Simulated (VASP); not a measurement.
# NiPNF: single point with r2SCAN+U

Crystal: NiPNF.

```
CELL_PARAMETERS angstrom
3.50804 0.00000 0.00000
0.00000 3.50804 0.00000
0.00000 0.00000 7.97756
ATOMIC_POSITIONS crystal
N 0.25000 0.25000 0.33343
N 0.75000 0.75000 0.66657
Ni 0.25000 0.75000 0.00000
Ni 0.75000 0.25000 0.00000
P 0.75000 0.75000 0.14440
P 0.25000 0.25000 0.85560
F 0.25000 0.75000 0.50000
F 0.75000 0.25000 0.50000
```

The cell was built by a generator and needn't be a form met in nature.

| Property | Result |
| --- | --- |
| Program | VASP 6.6.1 |
| Task | single point |
| Functional | r2SCAN |
| Potentials or basis | VASP PAW PBE potentials, release 64 (N, Ni, P, F) |
| Cutoff | 520 eV |
| k mesh | 7 × 7 × 3 |
| Occupations | fermi-dirac, width 0.1 eV |
| Spin | no spin polarisation |
| Hubbard terms | Ni d U = 4.58 eV |
| Dipole correction | no |
| Further INCAR settings | ALGO = Normal; EDIFF = 1e-06; NBANDS = 37 |

The pressure is -0.5 GPa. The largest force is 2.706 eV/Å, the band gap on the k mesh is none (metal or under the smearing width) and the valence electrons inside the program's atomic spheres are N 3.19; Ni 10.12; P 2.44; F 5.91.

Forces in eV/Å, atoms in the order of the input:
```
N    0.000  0.000  0.031
N    0.000  0.000 -0.031
Ni   0.000  0.000  0.000
Ni   0.000  0.000  0.000
P    0.000  0.000  2.706
P    0.000  0.000 -2.706
F    0.000  0.000  0.000
F    0.000  0.000  0.000
```

Stress tensor (GPa, compression positive):
```
 2.03  0.00  0.00
 0.00  2.03  0.00
 0.00  0.00 -5.48
```

Levels at points of the mesh, in eV from the Fermi level:
```tsv
k point	band 23	band 24	band 25	band 26	band 27	band 28	band 29	band 30	band 31	band 32
(0.00, 0.00, 0.00)	-1.15	-1.15	-0.84	-0.46	-0.32	-0.32	-0.01	0.75	0.75	2.89
```

Eigenvalues of the final occupation matrices:
| site | spin | trace | eigenvalues |
| --- | --- | --- | --- |
| site 3 d | 1 | 4.43 | 0.87 0.88 0.88 0.88 0.92 |
| site 3 d | 2 | 4.43 | 0.87 0.88 0.88 0.88 0.92 |
| site 4 d | 1 | 4.43 | 0.87 0.88 0.88 0.88 0.92 |
| site 4 d | 2 | 4.43 | 0.87 0.88 0.88 0.88 0.92 |

It took 3.4 min on 1 thread of Intel(R) Xeon(R) Platinum 8488C (Sapphire Rapids) (shared host), peak memory 0.25 GiB.

Caveat: the PAW data sets were made with another functional, which shifts forces and pressure a little; the run has no spin polarisation; U without spin polarisation on a metal has little footing. Spin polarisation is off, so any magnetic state and its effect on volume and gap are missing.
